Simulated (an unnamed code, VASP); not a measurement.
# Cross-check of Ta (Ta slab, plane (3, 1, 0)) between VASP and the unnamed code, part 3 of 3

Wanted: the spread between two codes on one cell, functional and k mesh. Of the first pair: The structure shown is the start of the unnamed-code relaxation below; VASP solves that cell, so the two are compared at the walk's first step.

VASP 6.6.1 and the unnamed code.

So far. Step 4 (Differences): The forces differ by 2.4 meV/Å r.m.s., which is 0.5 % of the r.m.s. force of 0.478 eV/Å (both taken over all components). Where the cell holds vacuum, a pressure given here is an average over it and none of the material. Step 5 (unnamed code: relaxation, PBEsol): This is the run of step 2 again, met here at its other cell.

## Step 6: VASP: single point, PBEsol, relaxed atoms in a fixed cell, pair 2

Level of this step: PBEsol; plane waves and PAW (Ta_pv) (VASP).

The same cell, functional, mesh and smearing now go to VASP, with its own data sets.

INCAR

```
SYSTEM = Ta
PREC = Accurate
ENCUT = 400
EDIFF = 1E-06
NELM = 120
ISMEAR = -1
SIGMA = 0.1
LREAL = .FALSE.
ALGO = Normal
GGA = PS
NBANDS = 129
LASPH = .TRUE.
LORBIT = 11
LWAVE = .FALSE.
LCHARG = .FALSE.
ISIF = 2
GGA_COMPAT = .FALSE.
KPAR = 4
```

POSCAR

```
Ta
1.0
    5.4766761838      0.0000000000      0.0000000000
    0.9957593061      3.1488674087      0.0000000000
    0.0000000000      0.0000000000     29.7985010762
Ta
19
Direct
    0.7999999998      0.6000000001      0.1677936748
    0.1999999998      0.9000000001      0.2028411146
    0.5999999998      0.2000000001      0.2378885543
    0.9979863384      0.5010068308      0.2699305947
    0.3943519314      0.8028240343      0.3063034041
    0.7993004624      0.1003497688      0.3406455395
    0.1989049421      0.4005475290      0.3752979773
    0.5974036352      0.7012981824      0.4097221273
    0.9965701032      0.0017149484      0.4442182970
    0.3960120669      0.3019939666      0.4789834176
    0.7953332047      0.6023333976      0.5135485190
    0.1958523676      0.9020738162      0.5483111889
    0.5950770695      0.2024614653      0.5829624007
    0.9954889486      0.5022555257      0.6169022356
    0.3986644904      0.8006677548      0.6515109429
    0.7976664852      0.1011667574      0.6877533095
    0.1988479416      0.4005760292      0.7210898277
    0.6096981451      0.6951509275      0.7561898380
    0.0069176264      0.9965411868      0.7826495657
```

KPOINTS

```
Automatic mesh
0
Gamma
7 7 1
0 0 0
```

PAW data sets: Ta_pv (PBE family, release 64).

Command:

```
> mpirun -np 4 vasp_std
```

The log of the run:

```text
[banner, memory and clock lines left out]
running    4 mpi-ranks, on    1 nodes
[...]
[... a notice as in an earlier step ...]

 [... a notice as in an earlier step ...]

 LDA part: xc-table for (Slater+PW92), standard interpolation
 POSCAR, INCAR and KPOINTS ok, starting setup
[...]
entering main loop
       N       E                     dE             d eps       ncg     rms          rms(c)
DAV:   1     0.195497798254E+04    0.19550E+04   -0.10435E+05  4888   0.131E+03
DAV:   2    -0.141313015252E+03   -0.20963E+04   -0.20321E+04  4600   0.427E+02
DAV:   3    -0.246120099716E+03   -0.10481E+03   -0.99422E+02  5421   0.825E+01
DAV:   4    -0.250517007191E+03   -0.43969E+01   -0.43095E+01  5360   0.153E+01
[...]
DAV:  34    -0.232508698305E+03   -0.79823E-05   -0.30065E-06  3224   0.499E-03    0.110E-03
DAV:  35    -0.232508700274E+03   -0.19691E-05   -0.51336E-07  3072   0.173E-03    0.874E-04
DAV:  36    -0.232508701044E+03   -0.76990E-06   -0.15109E-07  2832   0.105E-03
   1 F= -.23250870E+03 E0= -.23212048E+03  d E =-.776448E+00
```

From OUTCAR (step 6):

```text
  Total      -10.4372679    -11.4559653     -3.2673315     -0.3579338     -0.1320299      0.4175170
  in kB      -32.5410497    -35.7171187    -10.1868034     -1.1159569     -0.4116395      1.3017239
  external PRESSURE =     -26.1483239 kB  Pullay stress =       0.0000000 kB

 POSITION                                       TOTAL-FORCE (eV/Angst)
 -----------------------------------------------------------------------------------
      4.97880      1.88932      5.00000         0.042230     -0.013354      2.020065
      1.99152      2.83398      6.04436        -0.536956      0.169801     -0.704556
      3.48516      0.62977      7.08872         0.489718     -0.154862     -1.313173
      5.96453      1.57760      8.04353         0.007696     -0.002434     -0.009099
      2.95916      2.52799      9.12738         0.000359     -0.000113     -0.007252
      4.47743      0.31599     10.15073        -0.003069      0.000970     -0.007901
      1.48819      1.26127     11.18332        -0.001027      0.000325     -0.008758
      3.97011      2.20829     12.20911         0.001456     -0.000460     -0.007552
      5.45960      0.00540     13.23704         0.000556     -0.000176     -0.000513
      2.46954      0.95094     14.27299         0.000308     -0.000097      0.005731
      4.95556      1.89667     15.30298         0.006252     -0.001977      0.008774
      1.97087      2.84051     16.33885         0.006175     -0.001953     -0.001221
      3.46065      0.63752     17.37141         0.002037     -0.000644     -0.003426
      5.95210      1.58154     18.38276         0.004427     -0.001400     -0.007264
[...]
-----------------------------------------------------------------------------------
    total drift:                               -0.000213      0.000059      0.000078

  FREE ENERGIE OF THE ION-ELECTRON SYSTEM (eV)
  ---------------------------------------------------
  free  energy   TOTEN  =      -232.5087010438 eV

  energy  without entropy=     -231.7322530535  energy(sigma->0) =     -232.12047705

[... 2 parts as in an earlier step ...]

[... 1 further part left out ...]
[key lines of the parts left out:]
E-fermi :   2.3940
```

## Step 7: Side by side

What differs besides the data sets and the points named for the pairs above, as far as they apply: the data sets hold 247 valence electrons in the unnamed code (on its PAW soft_1 files) and 209 in VASP. Total energies have different zeros and are not compared.

Forces on 7 of the 19 atoms, those with the largest forces and the largest differences (eV/Å; atoms numbered as in POSCAR):

```csv
atom,"unnamed code x, y, z","VASP x, y, z"
Ta1,"0.042, -0.013, 2.024","0.042, -0.013, 2.020"
Ta2,"-0.533, 0.169, -0.697","-0.537, 0.170, -0.705"
Ta3,"0.489, -0.155, -1.302","0.490, -0.155, -1.313"
Ta16,"-0.012, 0.004, 0.005","-0.015, 0.005, 0.007"
Ta17,"-0.016, 0.005, 0.004","-0.013, 0.004, 0.004"
Ta18,"-0.015, 0.005, -0.003","-0.016, 0.005, 0.002"
Ta19,"0.027, -0.009, 0.008","0.026, -0.008, 0.028"
```

The forces differ by 3.6 meV/Å r.m.s., which is 1.0 % of the r.m.s. force of 0.348 eV/Å (both taken over all components). Where the cell holds vacuum, a pressure given here is an average over it and none of the material.

## Step 8: What came out

```
r.m.s. force difference (single point, PBEsol, start cell, pair 1)                    : 0.51 % of the r.m.s. force
r.m.s. force difference (single point, PBEsol, relaxed atoms in a fixed cell, pair 2) : 1.0 % of the r.m.s. force
```

**Reading.** The r.m.s. force difference is 1.0 % of the r.m.s. force (single point, PBEsol, relaxed atoms in a fixed cell, pair 2), within the 3 % picked in this series as the mark of a large difference. The data sets hold unlike numbers of valence electrons (247 in the unnamed code and 209 in VASP), so part of the differences may come from the potentials. Such differences can come from data sets, numerical settings and the points named under the comparisons, not from the functional's error against experiment.

[Lines on the potential files, build, host, timing and source positions are cut from VASP's logs without a mark.]

[Logs are printed without paths, hosts, clocks, repeated set-up lines and the standing remarks that a program may print on its own settings, such as how far it seeks lower states.]

[Hosts, paths, dates, database ids (printed as entryN), source tags and the programs' standing remarks are cut or masked in the printed files.]

[VASP runs that did not converge can be left out without a line of their own.]
